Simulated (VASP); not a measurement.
Method: PBE GGA, VASP's PBE PAW potentials (set 64) (plane waves; VASP).

VASP ran on this input.

KPOINTS:
```
k-points along high-symmetry lines
10
Line-mode
Reciprocal
  0.000000   0.000000   0.000000 ! GAMMA
  0.500000  -0.000000   0.000000 ! M

  0.500000  -0.000000   0.000000 ! M
  0.333333   0.333333   0.000000 ! K

  0.333333   0.333333   0.000000 ! K
  0.000000   0.000000   0.000000 ! GAMMA

  0.000000   0.000000   0.000000 ! GAMMA
  0.000000   0.000000   0.500000 ! A

  0.000000   0.000000   0.500000 ! A
  0.500000  -0.000000   0.500000 ! L

  0.500000  -0.000000   0.500000 ! L
  0.333333   0.333333   0.500000 ! H

  0.333333   0.333333   0.500000 ! H
  0.000000   0.000000   0.500000 ! A

  0.500000  -0.000000   0.500000 ! L
  0.500000  -0.000000   0.000000 ! M

  0.333333   0.333333   0.500000 ! H
  0.333333   0.333333   0.000000 ! K
```

### INCAR
```
SYSTEM = ZrS2
PREC = Accurate
ENCUT = 520
EDIFF = 1E-6
NELM = 100
ALGO = Normal
LREAL = .FALSE.
LASPH = .TRUE.
ISMEAR = 0
SIGMA = 0.05
GGA = PE
LMAXMIX = 4
LWAVE = .FALSE.
LCHARG = .FALSE.
ICHARG = 11
```

File POSCAR:
```
ZrS2
1
    1.8433881842    -3.1928420157     0.0000000000
    1.8433881842     3.1928420157     0.0000000000
    0.0000000000     0.0000000000     6.4528605364
Zr S
1 2
Direct
  0.0000000000   0.0000000000   0.0000000000
  0.3333330000   0.6666670000   0.2244256291
  0.6666670000   0.3333330000   0.7755743709
```

POTCAR, in this order: Zr_sv S (PBE.64 set). Program: vasp_std. Read from the step before: CHGCAR.

The resulting files:

OSZICAR:
```
       N       E                     dE             d eps       ncg     rms          rms(c)
DAV:   1     0.175775185447E+03    0.17578E+03   -0.12014E+04  2888   0.136E+03
DAV:   2    -0.102712845660E+02   -0.18605E+03   -0.18418E+03  3840   0.314E+02
DAV:   3    -0.206644420029E+02   -0.10393E+02   -0.10252E+02  5152   0.670E+01
DAV:   4    -0.209243023340E+02   -0.25986E+00   -0.25978E+00  3824   0.959E+00
DAV:   5    -0.209331251415E+02   -0.88228E-02   -0.88225E-02  4768   0.136E+00
DAV:   6    -0.209332246554E+02   -0.99514E-04   -0.99512E-04  3792   0.185E-01
DAV:   7    -0.209332282543E+02   -0.35989E-05   -0.35989E-05  4744   0.242E-02
DAV:   8    -0.209332283125E+02   -0.58193E-07   -0.58198E-07  3264   0.383E-03
   1 F= -.20933228E+02 E0= -.20933228E+02  d E =-.311796E-12
```

**OUTCAR**
```
 val. band max:        3.3829679609   @ k =   0.0000   0.0000   0.0000

 cond. band min:       4.4890930957   @ k =   0.5000   0.0000   0.5000



 k-point     1 :       0.0000    0.0000    0.0000
  band No.  band energies     occupation
      1     -45.5322      2.00000
      2     -23.5865      2.00000
      3     -23.4360      2.00000
      4     -23.4360      2.00000
      5      -9.0131      2.00000
      6      -7.7649      2.00000
      7      -0.5619      2.00000
      8       0.7635      2.00000
      9       0.7635      2.00000
     10       3.1359      2.00000
     11       3.3830      2.00000
     12       3.3830      2.00000
     13       5.0625      0.00000
     14       5.0625      0.00000
     15       5.8607      0.00000
     16       8.5218      0.00000

 k-point     2 :       0.0556    0.0000    0.0000
  band No.  band energies     occupation
      1     -45.5316      2.00000
      2     -23.5849      2.00000
      3     -23.4436      2.00000
      4     -23.4377      2.00000
      5      -8.9820      2.00000
      6      -7.7712      2.00000
      7      -0.5210      2.00000
      8       0.7155      2.00000
      9       0.7830      2.00000
     10       3.1524      2.00000
     11       3.1849      2.00000
     12       3.2858      2.00000
     13       5.1112      0.00000
     14       5.1780      0.00000
     15       5.8953      0.00000
     16       8.3615      0.00000

 k-point     3 :       0.1111    0.0000    0.0000
  band No.  band energies     occupation
      1     -45.5301      2.00000
      2     -23.5803      2.00000
      3     -23.4655      2.00000
      4     -23.4423      2.00000
      5      -8.8915      2.00000
      6      -7.7889      2.00000
      7      -0.4016      2.00000
      8       0.6000      2.00000
      9       0.8374      2.00000
     10       2.6309      2.00000
     11       3.0634      2.00000
     12       3.2627      2.00000
     13       5.1477      0.00000
     14       5.4509      0.00000
...
```

The density is held fixed in this step, so its total energy and stress have no physical meaning. Without a dispersion term in the relaxation, distances and binding between the weakly bound layers, chains or molecules are unreliable, and so is what depends on them.

The compound is ZrS2 in the 1T layered structure. It was relaxed first, which changed the volume by +13 %.
